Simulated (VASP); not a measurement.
VASP runs on AgBr (space group Fm-3m) share one base input (PBE GGA, plane waves, VASP's PBE PAW potentials (set 64)) and change the settings named in each case.

INCAR:
```
# general
SYSTEM   =  AgBr
PREC     =  Accurate
ENCUT    =  300
LREAL    =  .FALSE.
LASPH    =  .TRUE.

# electronic loop
EDIFF    =  1E-6
NELM     =  100
ALGO     =  Normal
LMAXMIX  =  4

# smearing
ISMEAR   =  0
SIGMA    =  0.01

# functional
GGA      =  PE

# ions
ISIF     =  2

# output
LWAVE    =  .FALSE.
LCHARG   =  .FALSE.
```

File KPOINTS:
```
Automatic mesh
0
Gamma
8 8 8
0 0 0
```

**POSCAR**
```
AgBr
1.0
  0.0000000000   2.8233360000   2.8233360000
  2.8233360000   0.0000000000   2.8233360000
  2.8233360000   2.8233360000   0.0000000000
Ag Br
1 1
direct
  0.0000000000   0.0000000000   0.0000000000
  0.5000000000   0.5000000000   0.5000000000
```

POTCAR, in this order: Ag Br (PBE.64 set). Program: vasp_std.

```
change                                                                                                              E(σ→0) (eV/atom)  pressure (GPa)  gap on the mesh (eV)
------------------------------------------------------------------------------------------------------------------  ----------------  --------------  --------------------
base run                                                                                                                     -2.4678            5.00                  0.66
GGA = PS                                                                                                                     -2.8508            0.66                  0.49
GGA_COMPAT = .FALSE., LNONCOLLINEAR = .TRUE., LSORBIT = .TRUE., MAGMOM = 0.0 0.0 0.0 0.0 0.0 0.0, program vasp_ncl           -2.4918            5.00                  0.57
KPOINTS 2×2×2 Γ-centred mesh                                                                                                 -1.9225           12.85                  0.54
```
 Energies of different potentials or functionals have different zeros.  At 300 eV the pressure can carry a Pulay error.

Left out are runs that ran out of time, are held back, or changed the cell or the kind of run, fixed moments of cells without a moment, rows past the twelfth, gaps on odd meshes, pressures of charged cells and columns that move by less than the noise.

The structure comes from a computed database's AgBr entry; how it stands against other phases isn't given here. The cell was not relaxed at this level, its lattice was scaled by up to 2.5 %.
